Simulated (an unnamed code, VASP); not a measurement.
**Cross-check of Si14C13 (Si_C) between VASP and the unnamed code**

Aim: how closely do two programs agree when they are given the same cell, functional and k mesh? Of the first pair: The structure shown is the start of the unnamed-code relaxation below; VASP solves that cell, so the two are compared at the walk's first step.

Main program and level: unnamed code; plane waves, with VASP 6.6.1 beside it; r2SCAN.

## 1. Set-up

The cell holds 54 atoms: 28 Si and 26 C. Its edges and angles: a = 9.242 Å, b = 9.242 Å, c = 9.242 Å, α = 60.0°, β = 60.0°, γ = 60.0°. It derives from SiC (SiC (F-43m)). Nearest the centre at fractional (0.417, 0.417, 0.417): Si15 at 0.05 Å, Si14 at 1.85 Å, Si24 at 1.85 Å, Si18 at 1.89 Å, Si16 at 1.92 Å, C47 at 3.04 Å, C42 at 3.06 Å, C39 at 3.06 Å. The cell carries charge +2.

## 2. The unnamed code: relaxation, r2SCAN

The unnamed code runs on its default PAW (the set named soft_2) files.

The two programs are compared at the cell with which this relaxation starts, whose forces are those of its first step.

input.yaml reads:

```yaml
crystal:
  lattice:
    - [0.0, 6.53484224, 6.53484224]
    - [6.53484224, 0.0, 6.53484224]
    - [6.53484224, 6.53484224, 0.0]
  atoms:
    - { symbol: Si, position: [0.0, 0.0, 0.0] }
    - { symbol: C, position: [0.08333333, 0.08333333, 0.08333333] }
    - { symbol: Si, position: [0.0, 0.0, 0.33333333] }
    - { symbol: C, position: [0.08333333, 0.08333333, 0.41666667] }
    - { symbol: Si, position: [0.0, 0.0, 0.66666667] }
    - { symbol: C, position: [0.08333333, 0.08333333, 0.75] }
    - { symbol: Si, position: [0.0, 0.33333333, 0.0] }
    - { symbol: C, position: [0.08333333, 0.41666667, 0.08333333] }
    - { symbol: Si, position: [0.0, 0.33333333, 0.33333333] }
    - { symbol: C, position: [0.08333333, 0.41666667, 0.41666667] }
    - { symbol: Si, position: [0.0, 0.33333333, 0.66666667] }
    - { symbol: C, position: [0.08333333, 0.41666667, 0.75] }
    - { symbol: Si, position: [0.0, 0.66666667, 0.0] }
    - { symbol: C, position: [0.08333333, 0.75, 0.08333333] }
    - { symbol: Si, position: [0.0, 0.66666667, 0.33333333] }
    - { symbol: C, position: [0.08333333, 0.75, 0.41666667] }
    - { symbol: Si, position: [0.0, 0.66666667, 0.66666667] }
    - { symbol: C, position: [0.08333333, 0.75, 0.75] }
    - { symbol: Si, position: [0.33333333, 0.0, 0.0] }
    - { symbol: C, position: [0.41666667, 0.08333333, 0.08333333] }
    - { symbol: Si, position: [0.33333333, 0.0, 0.33333333] }
    - { symbol: C, position: [0.41666667, 0.08333333, 0.41666667] }
    - { symbol: Si, position: [0.33333333, 0.0, 0.66666667] }
    - { symbol: C, position: [0.41666667, 0.08333333, 0.75] }
    - { symbol: Si, position: [0.33333333, 0.33333333, 0.0] }
    - { symbol: C, position: [0.41666667, 0.41666667, 0.08333333] }
    - { symbol: Si, position: [0.33333333, 0.33333333, 0.33333333] }
    - { symbol: Si, position: [0.41666667, 0.41666667, 0.41666667] }
    - { symbol: Si, position: [0.33333333, 0.33333333, 0.66666667] }
    - { symbol: C, position: [0.41666667, 0.41666667, 0.75] }
    - { symbol: Si, position: [0.33333333, 0.66666667, 0.0] }
    - { symbol: C, position: [0.41666667, 0.75, 0.08333333] }
    - { symbol: Si, position: [0.33333333, 0.66666667, 0.33333333] }
    - { symbol: C, position: [0.41666667, 0.75, 0.41666667] }
    - { symbol: Si, position: [0.33333333, 0.66666667, 0.66666667] }
    - { symbol: C, position: [0.41666667, 0.75, 0.75] }
    - { symbol: Si, position: [0.66666667, 0.0, 0.0] }
    - { symbol: C, position: [0.75, 0.08333333, 0.08333333] }
    - { symbol: Si, position: [0.66666667, 0.0, 0.33333333] }
    - { symbol: C, position: [0.75, 0.08333333, 0.41666667] }
    - { symbol: Si, position: [0.66666667, 0.0, 0.66666667] }
    - { symbol: C, position: [0.75, 0.08333333, 0.75] }
    - { symbol: Si, position: [0.66666667, 0.33333333, 0.0] }
    - { symbol: C, position: [0.75, 0.41666667, 0.08333333] }
    - { symbol: Si, position: [0.66666667, 0.33333333, 0.33333333] }
    - { symbol: C, position: [0.75, 0.41666667, 0.41666667] }
    - { symbol: Si, position: [0.66666667, 0.33333333, 0.66666667] }
    - { symbol: C, position: [0.75, 0.41666667, 0.75] }
    - { symbol: Si, position: [0.66666667, 0.66666667, 0.0] }
    - { symbol: C, position: [0.75, 0.75, 0.08333333] }
    - { symbol: Si, position: [0.66666667, 0.66666667, 0.33333333] }
    - { symbol: C, position: [0.75, 0.75, 0.41666667] }
    - { symbol: Si, position: [0.66666667, 0.66666667, 0.66666667] }
    - { symbol: C, position: [0.75, 0.75, 0.75] }
  host:
    repeats: [3, 3, 3]
    atoms:
      - { symbol: Si, position: [0.0, 0.0, 0.0] }
      - { symbol: C, position: [0.25, 0.25, 0.25] }
total_charge: 2
basis:
  ecutwfc: 500
  xc_grid: 2
hamiltonian:
  xc: r2scan
kpoints:
  mp_grid: { grid: [2, 2, 2], shift: [0.5, 0.5, 0.5] }
scf:
  occupations: { method: fixed }
  max_iter: 100
output:
  forces: true
  charged_corrections:
    epsilon: 7.01
    static_epsilon: 10.34
    defect_position: [0.416667, 0.416667, 0.416667]
relax:
  f_tol: 0.02
  max_steps: 80
  random_displacement: { amplitude: 0.05, seed: 5667 }
checkpoint:
  write: "../qp2.relax.run"
  compress: false
  write_wavefunctions: true
  write_every: 100000
```

On the command line:

```bash
> dft run input.yaml --threads 4 --pin off --max-ram 7536MiB --backend cpu --events-out ev --progress --plain --runs-dir out
```

Numbers of over 12 decimals in the logs are rounded to 6 here.

Log:

```text
Engine: dft, aarch64-unknown-linux-gnu
Pseudopotentials: kind: paw
Pseudopotential: Si, paw, valence charge 4, recommended cutoff 500 eV (meta_gga), Si.paw
Pseudopotential: C, paw, valence charge 4, recommended cutoff 500 eV (meta_gga), C.paw
Functional definition: r2SCAN
  parameter k0 = 0.174
  parameter k1 = 0.065
  parameter a1 = 4.9479
  exchange = r2scan_x(k0 = k0, k1 = k1, a1 = a1)
  correlation = r2scan_c
Crystal: 54 atoms, lattice volume = 558.130 Å³
Basis set: ecut = 500 eV, 14163 PW (Γ), exchange–correlation on 144×144×144 points (8 copies of the dense FFT grid, shifted against one another)
Bands: 161, of which v1, the nominal top of the filled ones, is band 107 counted from 1 (106 counted from 0)
Symmetry: 1 space group operations
k-points: 4 of 8 (time reversal used)
Non-local potential: Si, projectors of the file, l = 0: 2, l = 1: 2, l = 2: 2
Non-local potential: C, projectors of the file, l = 0: 2, l = 1: 2, l = 2: 1
PAW form: soft (Blöchl's): semilocal exchange-correlation on the pseudo side does not see the compensation charge
PAW frozen core: Si, regenerated for the run's functional (the file was generated under x = pbe(κ = 0.804, μ = 0.219515), c = pbe(β = 0.066725))
PAW frozen core: C, regenerated for the run's functional (the file was generated under x = pbe(κ = 0.804, μ = 0.219515), c = pbe(β = 0.066725))
PAW one-centre angular grid: Si, 302 points (default); XC on 160 Gauss nodes
PAW one-centre angular grid: C, 302 points (default); XC on 239 of its mesh's 2573 points in the sphere
Initial density: superposition of atomic densities (neutral atoms scaled as one to the charged cell's electrons: chi_scale 0, normalization atom), corrected by the library's trained network
Initial wavefunctions: pseudopotential atomic-orbital guess
Functional: x = r2scan, c = r2scan; τ floored in thin density (d = 2e-4 eV/Å³)
SCF iter   1: F=—  HF=-24459.285698 eV  |F-HF|=—  |Δ(HF+E_count)|=         —  Δρ=8.59e-3  dr2=7.11e-1  dr2_τ=5.05e0  ethr=1.77e-3  ⟨swp⟩=5.0  Hψ=2298  notcnv=0  defer=207
preconditioner: auto → Resta (q_TF=auto, 2.325 Å⁻¹)  ε∞=4.3  [insulator: Δε(μ)=0.027 eV  Ē_g=12.662 eV  n_scr=112 (ndim 8)  ℏωp=23.0 eV  f_vac=0.000  ε∞_Penn≈4.3]
SCF iter   2: F=—  HF=-24460.239998 eV  |F-HF|=—  |Δ(HF+E_count)|=   9.54e-1  Δρ=5.10e-3  dr2=1.23e-1  dr2_τ=4.27e-3  ethr=3.32e-4  ⟨swp⟩=3.0  Hψ=1093  notcnv=0  defer=208
SCF iter   3: F=—  HF=-24460.227776 eV  |F-HF|=—  |Δ(HF+E_count)|=   1.22e-2  Δρ=1.59e-3  dr2=1.07e-2  dr2_τ=9.36e-4  ethr=5.76e-5  ⟨swp⟩=2.2  Hψ=721  notcnv=0  defer=208
SCF iter   4: F=—  HF=-24460.227452 eV  |F-HF|=—  |Δ(HF+E_count)|=   3.24e-4  Δρ=4.46e-4  dr2=1.51e-3  dr2_τ=2.48e-4  ethr=4.98e-6  ⟨swp⟩=2.0  Hψ=805  notcnv=0  defer=208
SCF iter   5: F=—  HF=-24460.227103 eV  |F-HF|=—  |Δ(HF+E_count)|=   3.48e-4  Δρ=1.17e-4  dr2=8.17e-5  dr2_τ=5.30e-6  ethr=7.05e-7  ⟨swp⟩=3.0  Hψ=1072  notcnv=0  defer=208
SCF iter   6: F=—  HF=-24460.227133 eV  |F-HF|=—  |Δ(HF+E_count)|=   2.91e-5  Δρ=4.29e-5  dr2=1.57e-5  dr2_τ=1.45e-6  ethr=4.67e-9  ⟨swp⟩=4.0  Hψ=1944  notcnv=0
SCF iter   7: F=-24460.227133 eV  HF=-24460.227134 eV  |F-HF|=9.78e-7  |Δ(HF+E_count)|=   1.02e-6  Δρ=1.49e-5  dr2=1.75e-6  dr2_τ=1.72e-7  ethr=4.67e-9  ⟨swp⟩=4.0  Hψ=1760  notcnv=0
SCF 1 converged in 7 iterations: F = -24460.227133 eV  dr2 = 1.75e-6
  greatest PAW one-centre occupation: 0.810 electrons in one spin orbital (limit 2), on the Si atom at site 27 (counted from 0), in its partial waves of l = 0
relax step   1: F+E_penalty+E_count = -24460.22713257 eV  Δ(F+E_penalty+E_count) = +0.000e0 eV  max|allowed force component| = 9.419e0 eV/Å  Δτ_max = 0.0000 Å  (7 SCF iters, dr2 threshold 1.00e-5 eV, accepted)
Initial density: handed on by an earlier stage of this run
Initial wavefunctions: those handed on with the density
iter 1 solved again at ethr=9.78e-4 eV; its pass at ethr=3.10e-3 eV (dr2=2.09e0 eV) is discarded
SCF iter   1: F=—  HF=-24467.031557 eV  |F-HF|=—  |Δ(HF+E_count)|=         —  Δρ=1.28e-2  dr2=2.09e0  dr2_τ=2.66e-1  ethr=9.78e-4  ⟨swp⟩=1.0  Hψ=2492  notcnv=0  defer=201
preconditioner: auto → Resta (q_TF=auto, 2.325 Å⁻¹)  ε∞=4.3  [insulator: Δε(μ)=0.067 eV  Ē_g=12.685 eV  n_scr=112 (ndim 8)  ℏωp=23.0 eV  f_vac=0.000  ε∞_Penn≈4.3]
SCF iter   2: F=—  HF=-24466.845127 eV  |F-HF|=—  |Δ(HF+E_count)|=   1.86e-1  Δρ=5.16e-3  dr2=1.29e-1  dr2_τ=1.22e-2  ethr=9.77e-4  ⟨swp⟩=2.2  Hψ=788  notcnv=0  defer=208
SCF iter   3: F=—  HF=-24466.834426 eV  |F-HF|=—  |Δ(HF+E_count)|=   1.07e-2  Δρ=2.66e-3  dr2=2.89e-2  dr2_τ=6.63e-4  ethr=6.02e-5  ⟨swp⟩=3.0  Hψ=1024  notcnv=0  defer=208
SCF iter   4: F=—  HF=-24466.836478 eV  |F-HF|=—  |Δ(HF+E_count)|=   2.05e-3  Δρ=5.49e-4  dr2=2.07e-3  dr2_τ=2.34e-4  ethr=1.35e-5  ⟨swp⟩=2.0  Hψ=785  notcnv=0  defer=208
[...]
k-point 2: bands = [... 103 lower, 8.7907, 9.0346, 9.0466, 9.5967, 9.8732, 11.6701, 12.8921, 12.9305, ... 50 higher]
  k-point 3: bands = [... 103 lower, 8.7904, 9.0346, 9.0464, 9.5967, 9.8739, 11.6701, 12.8921, 12.9305, ... 50 higher]
--- Relaxed structure (11 steps of the walk, 10 accepted, 0 SCFs on fresh bases) ---
  F+E_penalty+E_count = -24468.48182859 eV   max|allowed force component| = 1.973e-2 eV/Å
  atoms:
    - { symbol: Si, position: [-0.00119738, -0.000120924, -7.898971524669305e-6] }
    - { symbol: C, position: [0.082367, 0.083494, 0.083410] }
    - { symbol: Si, position: [-7.472747080226254e-6, 0.00109324, 0.333337] }
    - { symbol: C, position: [0.082588, 0.083683, 0.416510] }
    - { symbol: Si, position: [-0.000771742, 0.000315177, 0.667622] }
    - { symbol: C, position: [0.082577, 0.083665, 0.750308] }
    - { symbol: Si, position: [0.000494038, 0.332299, 0.00225306] }
    - { symbol: C, position: [0.082626, 0.416914, 0.083354] }
    - { symbol: Si, position: [-0.00029788, 0.333715, 0.333902] }
    - { symbol: C, position: [0.076097, 0.417628, 0.417427] }
    - { symbol: Si, position: [-0.00156644, 0.332162, 0.666821] }
    - { symbol: C, position: [0.078808, 0.418889, 0.750817] }
    - { symbol: Si, position: [-0.00106138, 0.667913, 0.000350752] }
    - { symbol: C, position: [0.082384, 0.750315, 0.083852] }
    - { symbol: Si, position: [-0.00187586, 0.667310, 0.332548] }
    - { symbol: C, position: [0.076610, 0.753486, 0.418585] }
    - { symbol: Si, position: [-0.00254584, 0.669584, 0.668702] }
    - { symbol: C, position: [0.082563, 0.750641, 0.750612] }
    - { symbol: Si, position: [0.331148, 0.00163468, 0.00227206] }
    - { symbol: C, position: [0.415783, 0.083741, 0.083358] }
    - { symbol: Si, position: [0.332624, 0.000738542, 0.333915] }
    - { symbol: C, position: [0.416532, 0.077125, 0.417429] }
    - { symbol: Si, position: [0.331064, -0.000468069, 0.666821] }
    - { symbol: C, position: [0.417743, 0.079973, 0.750789] }
    - { symbol: Si, position: [0.332569, 0.333693, 0.00101885] }
    - { symbol: C, position: [0.416585, 0.417701, 0.076833] }
    - { symbol: Si, position: [0.320338, 0.321387, 0.321731] }
    - { symbol: Si, position: [0.416057, 0.417008, 0.412762] }
    - { symbol: Si, position: [0.320931, 0.322187, 0.707222] }
    - { symbol: C, position: [0.417360, 0.418487, 0.753304] }
    - { symbol: Si, position: [0.330862, 0.667296, -0.000403625] }
    - { symbol: C, position: [0.417068, 0.752236, 0.079243] }
    - { symbol: Si, position: [0.319000, 0.705998, 0.324159] }
    - { symbol: C, position: [0.416706, 0.754450, 0.418186] }
    - { symbol: Si, position: [0.331117, 0.669280, 0.668463] }
    - { symbol: C, position: [0.416188, 0.750599, 0.750669] }
    - { symbol: Si, position: [0.666792, 3.096506279132161e-5, 0.000365956] }
    - { symbol: C, position: [0.749220, 0.083473, 0.083858] }
    - { symbol: Si, position: [0.666242, -0.000810227, 0.332555] }
    - { symbol: C, position: [0.752387, 0.077706, 0.418582] }
    - { symbol: Si, position: [0.668448, -0.00141217, 0.668702] }
    - { symbol: C, position: [0.749539, 0.083656, 0.750622] }
    - { symbol: Si, position: [0.666207, 0.331963, -0.000408545] }
    - { symbol: C, position: [0.751119, 0.418197, 0.079242] }
    - { symbol: Si, position: [0.704932, 0.320159, 0.324127] }
    - { symbol: C, position: [0.753406, 0.417818, 0.418192] }
    - { symbol: Si, position: [0.668163, 0.332226, 0.668468] }
    - { symbol: C, position: [0.749498, 0.417303, 0.750670] }
    - { symbol: Si, position: [0.667482, 0.668598, -0.00030579] }
    - { symbol: C, position: [0.749278, 0.750376, 0.084104] }
    - { symbol: Si, position: [0.667226, 0.668316, 0.332777] }
    - { symbol: C, position: [0.749133, 0.750209, 0.417683] }
    - { symbol: Si, position: [0.665982, 0.667093, 0.667309] }
    - { symbol: C, position: [0.748985, 0.750109, 0.751100] }
```

Wall time 4.2 min (4 threads of Arm Neoverse V1, shared host); peak memory 2.7 GiB.

(Continued in part 2 of 2.)

[Lines on the potential files, build, host, timing and source positions are cut from VASP's logs without a mark.]

[Logs are printed without paths, hosts, clocks, repeated set-up lines and the standing remarks that a program may print on its own settings, such as how far it seeks lower states.]

[Hosts, paths, dates, database ids (printed as entryN), source tags and the programs' standing remarks are cut or masked in the printed files.]

[VASP runs that did not converge can be left out without a line of their own.]
